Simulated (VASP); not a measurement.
Method: revPBE GGA, VASP's PBE PAW potentials (set 64) (plane waves; VASP 6.6.1).

VASP ran on this input.

INCAR:
```
SYSTEM = HgSe
PREC = Accurate
ENCUT = 520
EDIFF = 1E-6
NELM = 100
ALGO = Normal
LREAL = .FALSE.
LASPH = .TRUE.
ISMEAR = 0
SIGMA = 0.05
GGA = RE
LMAXMIX = 6
LWAVE = .FALSE.
LCHARG = .FALSE.
IBRION = 2
ISIF = 3
NSW = 60
EDIFFG = -0.01
```

File KPOINTS:
```
Automatic mesh
0
Gamma
7 7 7
0 0 0
```

### POSCAR
```
HgSe
1
    0.0000000000     3.0400000000     3.0400000000
    3.0400000000     0.0000000000     3.0400000000
    3.0400000000     3.0400000000     0.0000000000
Hg Se
1 1
Direct
  0.0000000000   0.0000000000   0.0000000000
  0.2500000000   0.2500000000   0.2500000000
```

POTCAR, in this order: Hg Se (PBE.64 set). Program: vasp_std.

Task: What will the output report for the number of irreducible k-points (NKPTS), largest plane-wave count, number of space-group operations, FFT grid (NGX, NGY, NGZ)?

Result: 
```yaml
number of irreducible k-points (NKPTS): 20
largest_plane_wave_count: 1532
number_of_space_group_operations: 24
FFT grid (NGX, NGY, NGZ): 32 × 32 × 32
```

The compound is HgSe in the zinc blende structure. This run relaxes it. Symmetry was kept, so distortions that lower it aren't found.
